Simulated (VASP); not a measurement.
PbSe (rock salt): the mBJ gap over mesh and path against the volume, with the cell scaled uniformly; PBEsol's own equilibrium is at 28.371 Å³/atom. VASP (PAW), 400 eV cut-off, 8×8×8 Γ-centred mesh, Gaussian smearing of 0.050 eV, potentials Pb_d Se. mBJ is a potential without an energy functional, so only the levels count. The runs leave out spin–orbit coupling, which would narrow the gap of this lead compound markedly near equilibrium.  Fit the value as a straight line in ln V.

```
V (Å³/atom)  mBJ gap over mesh and path (eV)
-----------  -------------------------------
24.966                                 0.260
25.818                                 0.426
26.669                                 0.575
27.52                                  0.707
28.371                                 0.825
29.222                                 0.928
```

### Question
Fit the rows as the text says and predict the value at 30.073.

### Answer
The slope against ln V is 4.25 eV, the volume deformation potential of this gap. The line misses the rows by up to 0.019 and gives 1.069 at 30.073. The run gave 1.020, -0.049 from the line.

Left out are failed runs and those whose mesh is unfit for this quantity.

The compound is PbSe in the rock salt structure.
